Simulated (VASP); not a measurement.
# HoO (P-6m2) in VASP: a series of runs

The runs below take HoO through single point, with r2SCAN+U.

Program: VASP 6.6.1. These are calculated values, not measurements. Logs are shortened: lines on timing, memory, paths and dates and some standing lists are left out, and cuts for length are marked.

## Step 1: The crystal as given

Symmetry: P-6m2, No. 187, hexagonal system. The conventional cell has a = 3.064 Å, b = 3.064 Å, c = 2.990 Å, α = 90.00°, β = 90.00°, γ = 120.00°. Ho (site symmetry -6m2) is surrounded by 6 O at 2.32 Å. O (site symmetry -6m2) is surrounded by 6 Ho at 2.32 Å.

The cell comes from a database or a generator and needn't be the stable form of this composition.

## Step 2: Single point, r2SCAN+U, collinear spin, zero start

File INCAR:

```
SYSTEM = HoO
PREC = Accurate
ENCUT = 520
EDIFF = 1E-6
ISMEAR = 0
SIGMA = 0.05
LREAL = .FALSE.
LASPH = .TRUE.
NELM = 100
ALGO = Normal
ISIF = 2
LWAVE = .FALSE.
LCHARG = .FALSE.
ISPIN = 2
MAGMOM = 0 0
LORBIT = 11
LMAXMIX = 6
LDAU = .TRUE.
LDAUTYPE = 2
LDAUL = 3 -1
LDAUU = 4 0
LDAUJ = 0 0
LDAUPRINT = 1
METAGGA = R2SCAN
LMIXTAU = .TRUE.
NBANDS = 24
```

File KPOINTS:

```
Automatic mesh
0
G
  7 7 6
  0 0 0
```

File POSCAR:

```
HoO
1.0
    3.0640300800      0.0000000000      0.0000000000
   -1.5320150400      2.6535278900      0.0000000000
    0.0000000000      0.0000000000      2.9903415500
Ho O
1 1
Direct
    0.0000000000      0.0000000000      0.0000000000
    0.6666666667      0.3333333333      0.5000000000
```

Potentials or basis: VASP PAW PBE potentials, release 64 (Ho, O).

On the command line:

```sh
$ cat potpaw_PBE.64/Ho/POTCAR potpaw_PBE.64/O/POTCAR > POTCAR
$ mpirun -np 1 vasp_std > vasp.out
```

OUTCAR:

```text
SYSTEM = HoO
   PREC = Accurate
   ENCUT = 520
   EDIFF = 1E-6
   ISMEAR = 0
   LREAL = .FALSE.
   LASPH = .TRUE.
   NELM = 100
   ISIF = 2
   ISPIN = 2
   LORBIT = 11
   METAGGA = R2SCAN

 ion  position               nearest neighbor table
   1  0.000  0.000  0.000-   2 2.32   2 2.32   2 2.32   2 2.32   2 2.32   2 2.32
   2  0.667  0.333  0.500-   1 2.32   1 2.32   1 2.32   1 2.32   1 2.32   1 2.32

  LATTYP: Found a hexagonal cell.
 ALAT       =     3.0640300800
 C/A-ratio  =     0.9759504548

  Lattice vectors:

 A1 = (   3.0640300800,   0.0000000000,   0.0000000000)
 A2 = (  -1.5320150400,   2.6535278900,   0.0000000000)
 A3 = (   0.0000000000,   0.0000000000,   2.9903415500)

Analysis of symmetry for initial positions (statically):
=====================================================================
 Subroutine PRICEL returns:
 Original cell was already a primitive cell.

 Routine SETGRP: Setting up the symmetry group for a
 hexagonal supercell.

 Subroutine GETGRP returns: Found 12 space group operations
 (whereof 12 operations were pure point group operations)
 out of a pool of 24 trial point group operations.

The static configuration has the point symmetry D_3h.

Analysis of symmetry for dynamics (positions and initial velocities):
=====================================================================
 Subroutine PRICEL returns:
 Original cell was already a primitive cell.

 Routine SETGRP: Setting up the symmetry group for a
 hexagonal supercell.

 Subroutine GETGRP returns: Found 12 space group operations
 (whereof 12 operations were pure point group operations)
 out of a pool of 24 trial point group operations.

The dynamic configuration has the point symmetry D_3h.

Analysis of structural, dynamic, and magnetic symmetry:
=====================================================================
 Subroutine PRICEL returns:
 Original cell was already a primitive cell.

 Routine SETGRP: Setting up the symmetry group for a
 hexagonal supercell.

 Subroutine GETGRP returns: Found 12 space group operations
 (whereof 12 operations were pure point group operations)
 out of a pool of 24 trial point group operations.

The overall configuration has the point symmetry D_3h.

 Subroutine INISYM returns: Found 12 space group operations
 (whereof 12 operations are pure point group operations),
 and found     1 'primitive' translations

----------------------------------------------------------------------------------------

                                     Primitive cell

  volume of cell :      24.3129

  direct lattice vectors                    reciprocal lattice vectors
     3.064030080  0.000000000  0.000000000     0.326367553  0.188428394  0.000000000
    -1.532015040  2.653527890  0.000000000     0.000000000  0.376856789  0.000000000
     0.000000000  0.000000000  2.990341550     0.000000000  0.000000000  0.334409961

  length of vectors
[... 129 lines left out ...]
  ext. energy  EPLUGINS =         0.00000000
  ---------------------------------------------------
  free energy    TOTEN  =       -47.01596541 eV

  energy without entropy =      -46.98085733  energy(sigma->0) =      -46.99841137

atom =   1  type =  1  l = 3

 onsite density matrix

spin component  1

  0.9951  0.0000  0.0000 -0.0000  0.0000  0.0000 -0.0000
  0.0000  1.0000 -0.0000  0.0000  0.0000  0.0000 -0.0000
  0.0000 -0.0000  0.9952  0.0000 -0.0000  0.0000  0.0000
 -0.0000  0.0000  0.0000  0.9957  0.0000  0.0000 -0.0000
  0.0000  0.0000 -0.0000  0.0000  0.9952 -0.0000  0.0000
  0.0000  0.0000  0.0000  0.0000 -0.0000  1.0000  0.0000
 -0.0000 -0.0000  0.0000 -0.0000  0.0000  0.0000  0.9931

spin component  2

  0.0512  0.0000  0.0000 -0.0000  0.0000  0.0000 -0.0000
  0.0000  0.0128 -0.0000  0.0000  0.0000  0.0000  0.0000
  0.0000 -0.0000  0.9917  0.0000  0.0000  0.0000 -0.0000
 -0.0000  0.0000  0.0000  0.0079  0.0000  0.0000 -0.0000
  0.0000  0.0000  0.0000  0.0000  0.9917 -0.0000  0.0000
  0.0000  0.0000  0.0000  0.0000 -0.0000  0.0128  0.0000
 -0.0000  0.0000 -0.0000 -0.0000  0.0000  0.0000  0.9894

 occupancies and eigenvectors

  o =  0.0079  v =  0.0000  0.0000  0.0000  0.0000  0.0000  0.0000  0.0000 -0.0000  0.0000  0.0000 -1.0000  0.0000  0.0000 -0.0000      0.0000  0.0000  0.0000  0.0000  0.0000  0.0000  0.0000  0.0000  0.0000  0.0000  0.0000  0.0000  0.0000  0.0000
  o =  0.0128  v =  0.0000  0.0000  0.0000  0.0000  0.0000  0.0000  0.0000  0.0000 -0.9996  0.0000 -0.0000 -0.0000 -0.0279  0.0000      0.0000  0.0000  0.0000  0.0000  0.0000  0.0000  0.0000  0.0000  0.0000  0.0000  0.0000  0.0000  0.0000  0.0000
  o =  0.0128  v =  0.0000  0.0000  0.0000  0.0000  0.0000  0.0000  0.0000 -0.0000 -0.0279  0.0000  0.0000 -0.0000  0.9996 -0.0000      0.0000  0.0000  0.0000  0.0000  0.0000  0.0000  0.0000  0.0000  0.0000  0.0000  0.0000  0.0000  0.0000  0.0000
  o =  0.0512  v =  0.0000  0.0000  0.0000  0.0000  0.0000  0.0000  0.0000 -1.0000 -0.0000  0.0000  0.0000  0.0000 -0.0000 -0.0000      0.0000  0.0000  0.0000  0.0000  0.0000  0.0000  0.0000  0.0000  0.0000  0.0000  0.0000  0.0000  0.0000  0.0000
  o =  0.9894  v =  0.0000  0.0000  0.0000  0.0000  0.0000  0.0000  0.0000  0.0000 -0.0000 -0.0000 -0.0000  0.0000 -0.0000 -1.0000      0.0000  0.0000  0.0000  0.0000  0.0000  0.0000  0.0000  0.0000  0.0000  0.0000  0.0000  0.0000  0.0000  0.0000
  o =  0.9917  v =  0.0000  0.0000  0.0000  0.0000  0.0000  0.0000  0.0000  0.0000 -0.0000 -0.0000  0.0000  1.0000  0.0000  0.0000      0.0000  0.0000  0.0000  0.0000  0.0000  0.0000  0.0000  0.0000  0.0000  0.0000  0.0000  0.0000  0.0000  0.0000
  o =  0.9917  v =  0.0000  0.0000  0.0000  0.0000  0.0000  0.0000  0.0000 -0.0000 -0.0000 -1.0000 -0.0000 -0.0000 -0.0000  0.0000      0.0000  0.0000  0.0000  0.0000  0.0000  0.0000  0.0000  0.0000  0.0000  0.0000  0.0000  0.0000  0.0000  0.0000
  o =  0.9931  v =  0.0000  0.0000 -0.0000  0.0000 -0.0000  0.0000  1.0000  0.0000  0.0000  0.0000  0.0000  0.0000  0.0000  0.0000      0.0000  0.0000  0.0000  0.0000  0.0000  0.0000  0.0000  0.0000  0.0000  0.0000  0.0000  0.0000  0.0000  0.0000
  o =  0.9951  v =  1.0000 -0.0000 -0.0000  0.0000 -0.0000 -0.0000 -0.0000  0.0000  0.0000  0.0000  0.0000  0.0000  0.0000  0.0000      0.0000  0.0000  0.0000  0.0000  0.0000  0.0000  0.0000  0.0000  0.0000  0.0000  0.0000  0.0000  0.0000  0.0000
  o =  0.9952  v =  0.0000 -0.0000  0.0000  0.0000  1.0000  0.0000  0.0000  0.0000  0.0000  0.0000  0.0000  0.0000  0.0000  0.0000      0.0000  0.0000  0.0000  0.0000  0.0000  0.0000  0.0000  0.0000  0.0000  0.0000  0.0000  0.0000  0.0000  0.0000
  o =  0.9952  v = -0.0000 -0.0000 -1.0000  0.0000  0.0000  0.0000 -0.0000  0.0000  0.0000  0.0000  0.0000  0.0000  0.0000  0.0000      0.0000  0.0000  0.0000  0.0000  0.0000  0.0000  0.0000  0.0000  0.0000  0.0000  0.0000  0.0000  0.0000  0.0000
  o =  0.9957  v =  0.0000 -0.0000  0.0000  1.0000 -0.0000 -0.0000 -0.0000  0.0000  0.0000  0.0000  0.0000  0.0000  0.0000  0.0000      0.0000  0.0000  0.0000  0.0000  0.0000  0.0000  0.0000  0.0000  0.0000  0.0000  0.0000  0.0000  0.0000  0.0000
  o =  1.0000  v =  0.0000 -0.0005  0.0000  0.0000 -0.0000  1.0000 -0.0000  0.0000  0.0000  0.0000  0.0000  0.0000  0.0000  0.0000      0.0000  0.0000  0.0000  0.0000  0.0000  0.0000  0.0000  0.0000  0.0000  0.0000  0.0000  0.0000  0.0000  0.0000
  o =  1.0000  v = -0.0000 -1.0000  0.0000 -0.0000 -0.0000 -0.0005  0.0000  0.0000  0.0000  0.0000  0.0000  0.0000  0.0000  0.0000      0.0000  0.0000  0.0000  0.0000  0.0000  0.0000  0.0000  0.0000  0.0000  0.0000  0.0000  0.0000  0.0000  0.0000

 number of electron      27.0000014 magnetization       3.7378078

 Free energy of the ion-electron system (eV)
  ---------------------------------------------------
  ext. energy  EPLUGINS =         0.00000000
  ---------------------------------------------------
  free energy    TOTEN  =       -48.05230059 eV

  energy without entropy =      -48.05154100  energy(sigma->0) =      -48.05192080

 E-fermi :   6.9380     XC(G=0): -13.6950

 val. band max:        6.8456870197   @ k =   0.0000   0.0000   0.3333
 cond. band min:       6.9730115693   @ k =   0.2857   0.1429   0.1667
 fundamental gap:      0.1273245496
 Fermi energy:         6.9379746566

 spin component 1

 k-point     1 :       0.0000    0.0000    0.0000
  band No.  band energies     occupation
      1     -44.7257      1.00000
      2     -18.1831      1.00000
      3     -18.1830      1.00000
      4     -18.1269      1.00000
      5     -15.3638      1.00000
      6      -1.5305      1.00000
[... 1289 lines left out ...]
     23      22.7356      0.00000
     24      26.2356      0.00000

 [... further k-points ...]

------------------------ aborting loop because EDIFF is reached ----------------------------------------

  FORCE on cell =-STRESS in cart. coord.  units (eV):
  Direction    XX          YY          ZZ          XY          YZ          ZX
  --------------------------------------------------------------------------------------
  -------------------------------------------------------------------------------------
  Total        4.4915893      4.4915893      3.9805032      0.0000000     -0.0000000     -0.0000000
  in kB      295.9873445    295.9873452    262.3077266      0.0000000     -0.0000000     -0.0000000
  external PRESSURE =     284.7608054 kB  Pullay stress =       0.0000000 kB

 VOLUME and BASIS-vectors are now :
 -----------------------------------------------------------------------------
  energy-cutoff  :      520.00
  volume of cell :       24.31
      direct lattice vectors                 reciprocal lattice vectors
     3.064030080  0.000000000  0.000000000     0.326367553  0.188428394  0.000000000
    -1.532015040  2.653527890  0.000000000     0.000000000  0.376856789  0.000000000
     0.000000000  0.000000000  2.990341550     0.000000000  0.000000000  0.334409961

 POSITION                                       TOTAL-FORCE (eV/Angst)
 -----------------------------------------------------------------------------------
      0.00000      0.00000      0.00000         0.000000     -0.000000      0.000000
      1.53202      0.88451      1.49517        -0.000000      0.000000      0.000000
 -----------------------------------------------------------------------------------
    total drift:                               -0.000000      0.000000      0.000000

  FREE ENERGIE OF THE ION-ELECTRON SYSTEM (eV)
  ---------------------------------------------------
  free  energy   TOTEN  =       -48.0523005941 eV

  energy  without entropy=      -48.0515409991  energy(sigma->0) =      -48.05192080

 total charge

# of ion       s       p       d       f       tot
--------------------------------------------------
    1        2.075   5.769   0.817  10.021  18.682
    2        1.565   3.542   0.000   0.000   5.106
--------------------------------------------------
tot          3.640   9.311   0.817  10.021  23.789

 magnetization (x)

# of ion       s       p       d       f       tot
--------------------------------------------------
    1       -0.009  -0.050  -0.047   3.915   3.808
    2       -0.005  -0.035   0.000   0.000  -0.040
--------------------------------------------------
tot         -0.014  -0.086  -0.047   3.915   3.768
```

Wall time 4 min (1 thread of Intel Xeon 6975P-C (Granite Rapids), shared host); peak memory 0.19 GiB.

What came out:

```yaml
Free_energy: -48.0523 eV
Pressure: 28.5 GPa
Band_gap_on_the_k_mesh: none (metal or under the smearing width)
Net_moment: 3.74 μB per cell
Site_moments: Ho +3.81; O -0.04 μB
Valence_electrons_inside_the_program's_atomic_spheres: Ho 18.68; O 5.11
```

Stress tensor (GPa, compression positive):
```
29.60  0.00  0.00
 0.00 29.60  0.00
 0.00  0.00 26.23
```

Levels at points of the mesh, in eV from the Fermi level:
Spin up:
| k point | band 12 | band 13 | band 14 | band 15 | band 16 | band 17 | band 18 | band 19 |
| --- | --- | --- | --- | --- | --- | --- | --- | --- |
| (0.00, 0.00, 0.00) | -6.95 | -5.74 | -5.74 | -4.88 | -2.18 | 1.08 | 4.13 | 4.13 |
| (0.00, 0.00, 0.50) | -6.61 | -6.61 | -5.43 | -5.43 | 2.11 | 2.11 | 2.30 | 4.81 |
Spin down:
| k point | band 9 | band 10 | band 11 | band 12 | band 13 | band 14 | band 15 | band 16 |
| --- | --- | --- | --- | --- | --- | --- | --- | --- |
| (0.00, 0.00, 0.00) | -5.04 | -4.78 | -4.78 | -2.46 | 0.17 | 1.43 | 1.43 | 2.47 |
| (0.00, 0.00, 0.50) | -5.04 | -4.88 | -4.88 | 0.30 | 1.59 | 1.59 | 2.40 | 2.40 |

Eigenvalues of the final occupation matrices:
| site | spin | trace | eigenvalues |
| --- | --- | --- | --- |
| site 1 f | 1 | 6.97 | 0.99 1.00 1.00 1.00 1.00 1.00 1.00 |
| site 1 f | 2 | 3.06 | 0.01 0.01 0.01 0.05 0.99 0.99 0.99 |

Caveat: the magnetic or orbital state may not be the lowest; the pressure on the cell as given is tens of GPa; the PAW data sets were made with another functional, which shifts forces and pressure a little; spin-orbit coupling is left out, which moves the levels of the heavy elements.

## Step 3: Single point, r2SCAN+U, collinear spin, random start

File INCAR:

```
PREC = Accurate
ENCUT = 520
EDIFF = 1E-6
ISMEAR = 0
SIGMA = 0.05
LREAL = F
LASPH = T
NELM = 150
ALGO = Normal
ISIF = 2
LWAVE = F
LCHARG = F
ISPIN = 2
MAGMOM = -3.29 0
LORBIT = 11
LMAXMIX = 6
LDAU = T
LDAUTYPE = 2
LDAUL = 3 -1
LDAUU = 4 0
LDAUJ = 0 0
LDAUPRINT = 1
METAGGA = R2SCAN
LMIXTAU = T
```

File KPOINTS:

```
Automatic mesh
0
Gamma
  7 7 6
```

POSCAR is that of step 2.

Potentials or basis: VASP PAW PBE potentials, release 64 (Ho, O).

On the command line:

```sh
$ cat potpaw_PBE.64/Ho/POTCAR potpaw_PBE.64/O/POTCAR > POTCAR
$ mpirun -np 1 vasp_std > vasp.out
```

OUTCAR:

```text
PREC = Accurate
   ENCUT = 520
   EDIFF = 1E-6
   ISMEAR = 0
   LREAL = F
   LASPH = T
   NELM = 150
   ISIF = 2
   ISPIN = 2
   LORBIT = 11
   METAGGA = R2SCAN

 ion  position               nearest neighbor table
   1  0.000  0.000  0.000-   2 2.32   2 2.32   2 2.32   2 2.32   2 2.32   2 2.32
   2  0.667  0.333  0.500-   1 2.32   1 2.32   1 2.32   1 2.32   1 2.32   1 2.32

  LATTYP: Found a hexagonal cell.
 ALAT       =     3.0640300800
 C/A-ratio  =     0.9759504548

  Lattice vectors:

 A1 = (   3.0640300800,   0.0000000000,   0.0000000000)
 A2 = (  -1.5320150400,   2.6535278900,   0.0000000000)
 A3 = (   0.0000000000,   0.0000000000,   2.9903415500)

Analysis of symmetry for initial positions (statically):
=====================================================================
 Subroutine PRICEL returns:
 Original cell was already a primitive cell.

[... 256 lines left out ...]
      5     -15.3557      1.00000
      6       0.6618      1.00000
[... 1049 lines left out ...]
     18      12.7723      0.00000
     19      12.9908      0.00000

 [... further k-points ...]

------------------------ aborting loop because EDIFF is reached ----------------------------------------

  FORCE on cell =-STRESS in cart. coord.  units (eV):
  Direction    XX          YY          ZZ          XY          YZ          ZX
  --------------------------------------------------------------------------------------
  -------------------------------------------------------------------------------------
  Total        4.4736118      4.4736118      3.9718157      0.0000000     -0.0000000      0.0000000
  in kB      294.8026632    294.8026639    261.7352388      0.0000000     -0.0000000      0.0000000
  external PRESSURE =     283.7801886 kB  Pullay stress =       0.0000000 kB

 VOLUME and BASIS-vectors are now :
 -----------------------------------------------------------------------------
  energy-cutoff  :      520.00
  volume of cell :       24.31
      direct lattice vectors                 reciprocal lattice vectors
     3.064030080  0.000000000  0.000000000     0.326367553  0.188428394  0.000000000
    -1.532015040  2.653527890  0.000000000     0.000000000  0.376856789  0.000000000
     0.000000000  0.000000000  2.990341550     0.000000000  0.000000000  0.334409961

 POSITION                                       TOTAL-FORCE (eV/Angst)
 -----------------------------------------------------------------------------------
      0.00000      0.00000      0.00000         0.000000     -0.000000      0.000000
      1.53202      0.88451      1.49517        -0.000000      0.000000      0.000000
 -----------------------------------------------------------------------------------
    total drift:                               -0.000000      0.000000      0.000000

  FREE ENERGIE OF THE ION-ELECTRON SYSTEM (eV)
  ---------------------------------------------------
  free  energy   TOTEN  =       -48.0523015483 eV

  energy  without entropy=      -48.0515485845  energy(sigma->0) =      -48.05192507

 total charge

# of ion       s       p       d       f       tot
--------------------------------------------------
    1        2.075   5.769   0.817  10.021  18.682
    2        1.565   3.542   0.000   0.000   5.107
--------------------------------------------------
tot          3.640   9.311   0.817  10.021  23.789

 magnetization (x)

# of ion       s       p       d       f       tot
--------------------------------------------------
    1        0.009   0.050   0.047  -3.915  -3.808
    2        0.005   0.035   0.000   0.000   0.040
--------------------------------------------------
tot          0.014   0.085   0.047  -3.915  -3.768
```

stdout:

```text
POSCAR found type information on POSCAR HoO
 POSCAR found :  2 types and       2 ions
 scaLAPACK will be used
 -----------------------------------------------------------------------------
|                                                                             |
|                                                                             |
|     You enforced a specific xc type in the INCAR file but a different       |
|     I HOPE YOU KNOW WHAT YOU ARE DOING!                                     |
|                                                                             |
 -----------------------------------------------------------------------------

 LDA part: xc-table for (None), standard interpolation
 POSCAR, INCAR and KPOINTS ok, starting setup
 FFT: planning ... GRIDC
 FFT: planning ... GRID_SOFT
 FFT: planning ... GRID
 WAVECAR not read
 entering main loop
```

Run time: 96 s. Hardware: 1 thread of Intel Xeon 6975P-C (Granite Rapids), shared host; peak memory 0.19 GiB.

Results:

```yaml
Free_energy: -48.0523 eV
Pressure: 28.4 GPa
Band_gap_on_the_k_mesh: none (metal or under the smearing width)
Net_moment: -3.74 μB per cell
Site_moments: Ho -3.81; O +0.04 μB
Valence_electrons_inside_the_program's_atomic_spheres: Ho 18.68; O 5.11
```

Levels at points of the mesh, in eV from the Fermi level:
Spin up:
```tsv
k point	band 10	band 11	band 12	band 13	band 14	band 15
(0.00, 0.00, 0.00)	-4.77	-4.77	-2.46	0.17	1.44	1.44
(0.00, 0.00, 0.50)	-4.87	-4.87	0.31	1.60	1.60	2.41
```
Spin down:
| k point | band 12 | band 13 | band 14 | band 15 | band 16 | band 17 | band 18 | band 19 |
| --- | --- | --- | --- | --- | --- | --- | --- | --- |
| (0.00, 0.00, 0.00) | -6.94 | -5.74 | -5.74 | -4.88 | -2.18 | 1.08 | 4.13 | 4.13 |
| (0.00, 0.00, 0.50) | -6.60 | -6.60 | -5.42 | -5.42 | 2.11 | 2.11 | 2.30 | 4.81 |

Eigenvalues of the final occupation matrices:
```csv
site,spin,trace,eigenvalues
site 1 f,1,3.06,0.01 0.01 0.01 0.05 0.99 0.99 0.99
site 1 f,2,6.97,0.99 1.00 1.00 1.00 1.00 1.00 1.00
```

Caveat: the magnetic or orbital state may not be the lowest; the pressure on the cell as given is tens of GPa; the PAW data sets were made with another functional, which shifts forces and pressure a little; spin-orbit coupling is left out, which moves the levels of the heavy elements.
